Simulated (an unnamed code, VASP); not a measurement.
# Cross-check of Ru (generalised stacking fault on (001) of Ru (basal plane)) between VASP and the unnamed code, part 2 of 2

Aim: how closely do two programs agree when they are given the same cell, functional and k mesh? Of the first pair: The structure shown is the start of the unnamed-code relaxation below; VASP solves that cell, so the two are compared at the walk's first step.

VASP 6.6.1 and the unnamed code.

So far. Step 3 (VASP: single point, PBE, start cell, pair 1): The run ends at a pressure of 1.81 GPa, with forces up to 0.48 eV/Å.

## Step 4: Comparison

Known differences besides the potentials themselves: the data sets hold 192 valence electrons in the unnamed code (on its default PAW (the set named soft_2) files) and 168 in VASP; the cutoff is 420 eV in the unnamed code and 400 eV in VASP. Total energies have different zeros and are not compared.

Forces on 7 of the 12 atoms, those with the largest forces and the largest differences (eV/Å; atoms numbered as in POSCAR):

| atom | unnamed code x, y, z | VASP x, y, z |
| --- | --- | --- |
| Ru1 | -0.411, 0.237, 0.090 | -0.411, 0.237, 0.091 |
| Ru2 | 0.019, -0.011, 0.005 | 0.019, -0.011, 0.005 |
| Ru4 | -0.010, 0.006, 0.005 | -0.010, 0.006, 0.005 |
| Ru9 | 0.010, -0.006, -0.005 | 0.010, -0.006, -0.005 |
| Ru10 | -0.002, 0.001, 0.010 | -0.002, 0.001, 0.009 |
| Ru11 | -0.019, 0.011, -0.005 | -0.019, 0.011, -0.005 |
| Ru12 | 0.411, -0.237, -0.090 | 0.411, -0.237, -0.091 |

The forces differ by 0.3 meV/Å r.m.s., which is 0.3 % of the r.m.s. force of 0.114 eV/Å (both taken over all components).

## Step 5: unnamed code: relaxation, PBE

This run makes the geometry at which the two programs are then compared.

The structure compared here is the end of the unnamed-code relaxation.

This is the run of step 2 again, met here at its other cell.

## Step 6: VASP: single point, PBE, relaxed atoms in a fixed cell, pair 2

The same cell, functional, mesh and smearing now go to VASP, with its own data sets.

Input file INCAR:

```
SYSTEM = Ru
PREC = Accurate
ENCUT = 400
EDIFF = 1E-06
NELM = 120
ISMEAR = -1
SIGMA = 0.1
LREAL = .FALSE.
ALGO = Normal
GGA = PE
NBANDS = 104
LASPH = .TRUE.
LORBIT = 11
LWAVE = .FALSE.
LCHARG = .FALSE.
ISIF = 2
GGA_COMPAT = .FALSE.
KPAR = 2
```

Input file POSCAR:

```
Ru
1.0
    2.7150000000      0.0000000000      0.0000000000
   -1.3575000000      2.3512590000      0.0000000000
    0.1357510000     -0.0783780000     25.6800000000
Ru
12
Direct
    0.3240500000      0.6759500000      0.2783500000
    0.9879500000      0.0120500000      0.3616000000
    0.3185000000      0.6815000000      0.4448400000
    0.9824000000      0.0176000000      0.5281600000
    0.3129600000      0.6870400000      0.6114400000
    0.9768400000      0.0231600000      0.6947200000
    0.3074000000      0.6926000000      0.7780200000
    0.9712800000      0.0287200000      0.8613000000
    0.3018400000      0.6981600000      0.9445800000
    0.9657400000      0.0342600000      0.0279000000
    0.2962900000      0.7037100000      0.1111400000
    0.9601900000      0.0398100000      0.1943900000
```

Input file KPOINTS:

```
Automatic mesh
0
Gamma
11 11 1
0 0 0
```

Potentials, in the order of the species: Ru_pv (PBE family, release 64).

Command:

```console
$ mpirun -np 2 vasp_std
```

Numbers of over 12 decimals in the logs are rounded to 6 here.

What it wrote:

```text
[... set-up lines as in an earlier step ...]
 entering main loop
       N       E                     dE             d eps       ncg     rms          rms(c)
DAV:   1     0.196725802020E+04    0.19673E+04   -0.86050E+04  7624   0.149E+03
DAV:   2    -0.332960705571E+02   -0.20006E+04   -0.19299E+04  7744   0.520E+02
DAV:   3    -0.116413620954E+03   -0.83118E+02   -0.77568E+02  8640   0.105E+02
DAV:   4    -0.118849658817E+03   -0.24360E+01   -0.23708E+01  8432   0.145E+01
[...]
DAV:  18    -0.110875132752E+03   -0.12365E-05   -0.78812E-06  7808   0.138E-02    0.142E-02
DAV:  19    -0.110875130832E+03    0.19207E-05   -0.19129E-06  4688   0.103E-02    0.718E-03
DAV:  20    -0.110875130420E+03    0.41183E-06   -0.65796E-07  4624   0.408E-03
   1 F= -.11087513E+03 E0= -.11069228E+03  d E =-.365701E+00
```

Hardware: 2 MPI ranks of Intel Xeon 6975P-C (Granite Rapids), shared host.

From OUTCAR (step 6):

```text
  Total        1.2168708      1.4497895      2.9030181      0.2017136      0.4743963     -0.8216790
  in kB       11.8929539     14.1693589     28.3723299      1.9714257      4.6364606     -8.0305898
  external PRESSURE =      18.1448809 kB  Pullay stress =       0.0000000 kB

 POSITION                                       TOTAL-FORCE (eV/Angst)
 -----------------------------------------------------------------------------------
     -0.00002      1.56752      7.14803        -0.394331      0.227667     -0.015213
      2.71501     -0.00001      9.28589         0.018210     -0.010514     -0.020981
     -0.00002      1.56752     11.42349         0.002050     -0.001184     -0.006261
      2.71502     -0.00001     13.56315        -0.009766      0.005639      0.004885
      0.00003      1.56749     15.70178         0.000735     -0.000424      0.000709
      2.71499      0.00000     17.84041        -0.005374      0.003103     -0.001834
      0.00000      1.56750     19.97955         0.005374     -0.003103      0.001834
      2.71496      0.00002     22.11818        -0.000735      0.000424     -0.000709
     -0.00003      1.56752     24.25681         0.009766     -0.005639     -0.004885
      2.57926      0.07837      0.71647        -0.002050      0.001184      0.006261
     -0.13577      1.64589      2.85408        -0.018210      0.010514      0.020981
      2.57926      0.07837      4.99194         0.394331     -0.227667      0.015213
 -----------------------------------------------------------------------------------
    total drift:                               -0.000005      0.000003     -0.000360

  FREE ENERGIE OF THE ION-ELECTRON SYSTEM (eV)
  ---------------------------------------------------
  free  energy   TOTEN  =      -110.8751304199 eV

  energy  without entropy=     -110.5094299068  energy(sigma->0) =     -110.69228016

[... 1 part as in an earlier step ...]

[... 2 further parts left out ...]
[key lines of the parts left out:]
E-fermi :  12.6874
```

The run ends at a pressure of 1.81 GPa, with forces up to 0.46 eV/Å.

## Step 7: Comparison

What differs besides the data sets and the points named for the pairs above, as far as they apply: the data sets hold 192 valence electrons in the unnamed code (on its default PAW (the set named soft_2) files) and 168 in VASP. Total energies have different zeros and are not compared.

Forces on 9 of the 12 atoms, those with the largest forces and the largest differences (eV/Å; atoms numbered as in POSCAR):

| atom | unnamed code x, y, z | VASP x, y, z |
| --- | --- | --- |
| Ru1 | -0.395, 0.228, -0.015 | -0.394, 0.228, -0.015 |
| Ru2 | 0.018, -0.010, -0.022 | 0.018, -0.011, -0.021 |
| Ru3 | 0.002, -0.001, -0.005 | 0.002, -0.001, -0.006 |
| Ru4 | -0.010, 0.006, 0.005 | -0.010, 0.006, 0.005 |
| Ru8 | -0.001, 0.000, 0.000 | -0.001, 0.000, -0.001 |
| Ru9 | 0.010, -0.006, -0.005 | 0.010, -0.006, -0.005 |
| Ru10 | -0.002, 0.001, 0.005 | -0.002, 0.001, 0.006 |
| Ru11 | -0.018, 0.010, 0.022 | -0.018, 0.011, 0.021 |
| Ru12 | 0.395, -0.228, 0.015 | 0.394, -0.228, 0.015 |

The forces differ by 0.4 meV/Å r.m.s., which is 0.4 % of the r.m.s. force of 0.108 eV/Å (both taken over all components).

## Step 8: unnamed code: single point, PBE, pair 3

With cell and atoms fixed, the geometry can't cause a difference; cores, projectors, grids and the points listed under the comparison can.

The cell is taken from a series of runs on this material, whose earlier steps may have relaxed, scaled, displaced or heated it; both programs get it as it stands.

Input file input.yaml:

```yaml
crystal:
  lattice:
    - [2.715, 0.0, 0.0]
    - [-1.3575, 2.35126, 0.0]
    - [0.13575, -0.07838, 25.68]
  atoms:
    - { symbol: Ru, position: [0.32405, 0.67595, 0.27835] }
    - { symbol: Ru, position: [0.98795, 0.01205, 0.3616] }
    - { symbol: Ru, position: [0.3185, 0.6815, 0.44484] }
    - { symbol: Ru, position: [0.9824, 0.0176, 0.52816] }
    - { symbol: Ru, position: [0.31296, 0.68704, 0.61144] }
    - { symbol: Ru, position: [0.97684, 0.02316, 0.69472] }
    - { symbol: Ru, position: [0.3074, 0.6926, 0.77802] }
    - { symbol: Ru, position: [0.97128, 0.02872, 0.8613] }
    - { symbol: Ru, position: [0.30184, 0.69816, 0.94458] }
    - { symbol: Ru, position: [0.96574, 0.03426, 0.0279] }
    - { symbol: Ru, position: [0.29629, 0.70371, 0.11114] }
    - { symbol: Ru, position: [0.96019, 0.03981, 0.19439] }
kpoints:
  mp_grid: { grid: [11, 11, 1] }
hamiltonian:
  xc: pbe
scf:
  occupations: { method: fermi_dirac, width: 0.1 }
output:
  forces: true
  stress: true
  populations: true
  dos:
    method: { smearing: { sigma: 0.08 } }
    de: 0.1
    projected: { site_lists: { Ru: [Ru] } }
  eigenvalues: true
  write_density: true
  write_potential: true
  volumetric_format: npy
```

Command:

```console
$ dft run input.yaml --threads 6 --pin off --max-ram 102400MiB --backend cuda --events-out ev --progress --plain --runs-dir out
```

What it wrote:

```text
[...]
GPU FFT provider: cuFFT
GPU libraries: cuBLAS 13.8.2, cuFFT 12.4.0, cuSOLVER 12.3.4
Crystal: 12 atoms, lattice volume = 163.933 Å³
Basis set: ecut = 420 eV, 3229 PW (Γ), exchange–correlation on 40×40×360 points (8 copies of the dense FFT grid, shifted against one another)
Bands: 116, of which v1, the nominal top of the filled ones, is band 96 counted from 1 (95 counted from 0)
[...]
--- Löwdin populations: 12 sites ---
  site symbol       q [e]
     0     Ru     15.9104
     1     Ru     15.9072
     2     Ru     15.9093
     3     Ru     15.9093
     4     Ru     15.9087
     5     Ru     15.9091
     6     Ru     15.9091
     7     Ru     15.9087
     8     Ru     15.9093
     9     Ru     15.9093
    10     Ru     15.9072
    11     Ru     15.9104
  spilling = 0.005687 (of n_electrons = 192.000000)
[key lines of the parts left out:]
SCF converged after 7 iterations
Free energy (F): -70544.338261 eV
Fermi energy:    23.304071 eV
P = ⅓ Tr σ = 2.8222 GPa (28.222 kbar)
```

The job ended after 3.4 s (1 × NVIDIA H100 80GB HBM3 with 6 threads of AMD EPYC 7R13 (Zen 3), shared host; peak memory 1 GiB).

## Step 9: VASP: single point, PBE, pair 3

The same cell, functional, mesh and smearing now go to VASP, with its own data sets.

Edit INCAR of step 6 so:

```diff
@@ -2,3 +2,3 @@
 PREC = Accurate
-ENCUT = 400
+ENCUT = 500
 EDIFF = 1E-06
```

Edit POSCAR of step 6 so:

```diff
@@ -3,4 +3,4 @@
     2.7150000000      0.0000000000      0.0000000000
-   -1.3575000000      2.3512590000      0.0000000000
-    0.1357510000     -0.0783780000     25.6800000000
+   -1.3575000000      2.3512600000      0.0000000000
+    0.1357500000     -0.0783800000     25.6800000000
 Ru
```

KPOINTS is that of step 6.

Command:

```console
$ mpirun -np 2 vasp_std
```

What it wrote:

```text
[... set-up lines as in an earlier step ...]
 entering main loop
       N       E                     dE             d eps       ncg     rms          rms(c)
DAV:   1     0.221572741160E+04    0.22157E+04   -0.96888E+04  7536   0.175E+03
DAV:   2    -0.245581344707E+02   -0.22403E+04   -0.21675E+04  7720   0.572E+02
DAV:   3    -0.116174367573E+03   -0.91616E+02   -0.85236E+02  8504   0.116E+02
DAV:   4    -0.118792001861E+03   -0.26176E+01   -0.25310E+01  8256   0.159E+01
[...]
DAV:  18    -0.110887925583E+03   -0.13448E-05   -0.77085E-06  7920   0.139E-02    0.139E-02
DAV:  19    -0.110887923475E+03    0.21072E-05   -0.21711E-06  4672   0.110E-02    0.655E-03
DAV:  20    -0.110887923127E+03    0.34845E-06   -0.59645E-07  4624   0.375E-03
   1 F= -.11088792E+03 E0= -.11070507E+03  d E =-.365697E+00
```

Parts of OUTCAR (step 9):

```text
  Total        2.1712573      2.4060297      3.8887832      0.2033174      0.4751111     -0.8229177
  in kB       21.2205369     23.5150579     38.0065811      1.9870994      4.6434447     -8.0426923
  external PRESSURE =      27.5807253 kB  Pullay stress =       0.0000000 kB

 POSITION                                       TOTAL-FORCE (eV/Angst)
 -----------------------------------------------------------------------------------
     -0.00002      1.56752      7.14803        -0.394263      0.227628     -0.015398
      2.71501     -0.00001      9.28589         0.018194     -0.010504     -0.021076
     -0.00002      1.56752     11.42349         0.001906     -0.001100     -0.006360
      2.71502     -0.00002     13.56315        -0.009862      0.005694      0.004835
      0.00003      1.56749     15.70178         0.000689     -0.000398      0.000649
      2.71499      0.00000     17.84041        -0.005425      0.003132     -0.001899
      0.00000      1.56750     19.97955         0.005425     -0.003132      0.001899
      2.71496      0.00002     22.11818        -0.000689      0.000398     -0.000649
     -0.00003      1.56752     24.25681         0.009862     -0.005694     -0.004835
      2.57926      0.07837      0.71647        -0.001906      0.001100      0.006360
     -0.13577      1.64589      2.85408        -0.018194      0.010504      0.021076
      2.57926      0.07837      4.99194         0.394263     -0.227628      0.015398
 -----------------------------------------------------------------------------------
    total drift:                                0.000023     -0.000014      0.000460

  FREE ENERGIE OF THE ION-ELECTRON SYSTEM (eV)
  ---------------------------------------------------
  free  energy   TOTEN  =      -110.8879231269 eV

  energy  without entropy=     -110.5222259214  energy(sigma->0) =     -110.70507452

[... 1 part as in an earlier step ...]

[... 2 further parts left out ...]
[key lines of the parts left out:]
E-fermi :  12.6862
```

The run ends at a pressure of 2.76 GPa, with forces up to 0.46 eV/Å.

## Step 10: Comparison

What differs besides the data sets and the points named for the pairs above, as far as they apply: the data sets hold 192 valence electrons in the unnamed code (on its default PAW (the set named soft_2) files) and 168 in VASP; the cutoff is 420 eV in the unnamed code and 500 eV in VASP. Total energies have different zeros and are not compared.

Compared:

| quantity | unnamed code | VASP | difference |
| --- | --- | --- | --- |
| pressure (GPa) | 2.82 | 2.76 | +0.06 |

Forces on 7 of the 12 atoms, those with the largest forces and the largest differences (eV/Å; atoms numbered as in POSCAR):

| atom | unnamed code x, y, z | VASP x, y, z |
| --- | --- | --- |
| Ru1 | -0.395, 0.228, -0.015 | -0.394, 0.228, -0.015 |
| Ru2 | 0.018, -0.011, -0.021 | 0.018, -0.011, -0.021 |
| Ru4 | -0.010, 0.006, 0.005 | -0.010, 0.006, 0.005 |
| Ru9 | 0.010, -0.006, -0.005 | 0.010, -0.006, -0.005 |
| Ru10 | -0.002, 0.001, 0.007 | -0.002, 0.001, 0.006 |
| Ru11 | -0.018, 0.011, 0.021 | -0.018, 0.011, 0.021 |
| Ru12 | 0.395, -0.228, 0.015 | 0.394, -0.228, 0.015 |

The forces differ by 0.2 meV/Å r.m.s., which is 0.1 % of the r.m.s. force of 0.108 eV/Å (both taken over all components).

## Step 11: Summary of results

| Property | Result |
| --- | --- |
| r.m.s. force difference (single point, PBE, start cell, pair 1) | 0.32 meV/Å |
| r.m.s. force difference (single point, PBE, relaxed atoms in a fixed cell, pair 2) | 0.4 meV/Å |
| r.m.s. force difference (single point, PBE, pair 3) | 0.16 meV/Å |

The r.m.s. force difference is 0.4 meV/Å (single point, PBE, relaxed atoms in a fixed cell, pair 2), within the 12 meV/Å picked in this series as the mark of a large difference. The data sets hold unlike numbers of valence electrons (192 in the unnamed code and 168 in VASP), so part of the differences may come from the potentials. 5 further pairs of this series are not shown here. Such differences can come from data sets, numerical settings and the points named under the comparisons, not from the functional's error against experiment.

[Lines on the potential files, build, host, timing and source positions are cut from VASP's logs without a mark.]

[Logs are printed without paths, hosts, clocks, repeated set-up lines and the standing remarks that a program may print on its own settings, such as how far it seeks lower states.]

[Hosts, paths, dates, database ids (printed as entryN), source tags and the programs' standing remarks are cut or masked in the printed files.]

[VASP runs that did not converge can be left out without a line of their own.]
